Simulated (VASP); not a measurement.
All values below come from PBEsol GGA, VASP's PBE PAW potentials (set 64) (plane waves; VASP). For the alloy's cell: Run with 400 eV cut-off, 4×4×7 Γ-centred mesh, tetrahedra with Blöchl corrections, potentials Zn Te Hg.

```json
[
 {"end member": "HgTe (zinc blende)", "E (eV/atom)": "-2.1886", "V (Å³/atom)": "34.57", "gap (eV)": "0.00"},
 {"end member": "ZnTe (zinc blende)", "E (eV/atom)": "-2.9576", "V (Å³/atom)": "27.88", "gap (eV)": "1.24"}
]
```

An ordered cell with a fraction 0.75 of the second end member relaxes to

HgZn3Te4 is modelled in the orthorhombic space group Amm2 (No. 38), Pearson symbol oS16. Conventional cell: a = 4.367 Å, b = 8.739 Å, c = 12.357 Å, α = β = γ = 90.00°. Zn1 on 2b sees 4 Te at 2.648–2.669 Å (tetrahedral). Zn2 on 4d is surrounded by 4 Te at 2.615–2.661 Å (tetrahedral). Te1 on 2a has 4 Zn at 2.661–2.669 Å (tetrahedral). Te2 on 4e has 3 Zn at 2.638–2.648 Å and 1 Hg at 2.776 Å (tetrahedral). Te3 on 2a has 2 Zn at 2.615 Å and 2 Hg at 2.769 Å (tetrahedral). Hg on 2b has 4 Te at 2.769–2.776 Å (tetrahedral). (Neighbours: up to the widest gap in distance over summed covalent radii, below 1.35, at either atom; cation-cation and far metal-metal contacts left out.)
(The calculation used a cell of 8 atoms; values per cell refer to that cell.)

Unless said otherwise, spin-orbit coupling is left out, though it shifts the bands of the heavy elements here.

Q: Estimate the mixing energy, the deviation from a linear volume and the gap.

A: Its energy is -2.7505 eV/atom, so the mixing energy is 15 meV/atom. The volume of 29.47 Å³/atom lies -0.3 % from the linear mean. The cell is gapped, 0.51 eV.
